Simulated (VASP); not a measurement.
```xyz
3
Lattice="1.9085 1.1019 6.0615 -1.9085 1.1019 6.0615 0.0000 -2.2038 6.0615" Properties=species:S:1:pos:R:3 pbc="T T T"
Cd     0.0000     0.0000     0.0000
Cl     0.0000     0.0000    13.5559
Cl     0.0000     0.0000     4.6286
```

All values below come from PBEsol GGA with spin-orbit coupling, VASP's PBE PAW potentials (set 64) (plane waves; VASP 6.6.1). Numerical set-up: 400 eV cut-off, 6×6×6 Γ-centred mesh, Gaussian smearing of 0.050 eV, potentials Cd Cl.

Problem. The job: CdCl2 (space group R-3m), 3 atoms, PBEsol+SOC, static run plus bands along 7 high-symmetry lines (7 k-points each), 400 eV, 6×6×6 Γ-centred mesh. Roughly how much core time does it take on a busy server core?

Solution. About 9 core-minutes (one run on a shared machine, a rough figure). It had 32 irreducible k-points, 34 bands, up to 2834 plane waves and 14 electronic steps.

The structure comes from a computed database's CdCl2 entry (R-3m); how it stands against other phases isn't given here. It was relaxed first.
